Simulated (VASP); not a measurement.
```xyz
2
Lattice="2.9774 0.0000 0.0000 0.0000 3.0132 0.0000 0.0000 0.0000 3.0479" Properties=species:S:1:pos:R:3 pbc="T T T"
Al     1.4887     1.5066     1.5240
Ru     0.0758     0.0000     0.0000
```

The base run (VASP): PBE GGA, plane waves, VASP's PBE PAW potentials (set 64). Numerical set-up: 400 eV cut-off, 11×11×11 Γ-centred mesh, first-order Methfessel-Paxton smearing of 0.10 eV, potentials Al Ru_pv.

Only the charge mixing is varied, by setting AMIX, BMIX and IMIX together; ΔE counts from the base run. The base run took about 10 core-seconds. Times come from single runs on busy shared machines, so they are rough: good to a factor of about 2.

| setting | cost over the base run | electronic steps | ΔE (meV/atom) |
|---|---|---|---|
| base run | reference | 12 | 0.0 |
| AMIX = 1.0, BMIX = 3.0, IMIX = 4 | within a factor of 2 | 11 | 0.0 |
| AMIX = 1.0, BMIX = 0.0001, IMIX = 4 | within a factor of 2 | 14 | 0.0 |
| AMIX = 0.05, BMIX = 0.0001, IMIX = 4 | within a factor of 2 | 19 | 0.0 |
| AMIX = 0.6, BMIX = 3.0, IMIX = 1 | within a factor of 2 | 21 | 0.0 |
| AMIX = 0.1, BMIX = 3.0, IMIX = 1 | about 6 times | 91 | 0.0 |

Left out are runs that failed, have no time on record or changed the cell.

The compound is RuAl in the CsCl type structure. The cell was not relaxed at this level, it is distorted from the ideal structure.
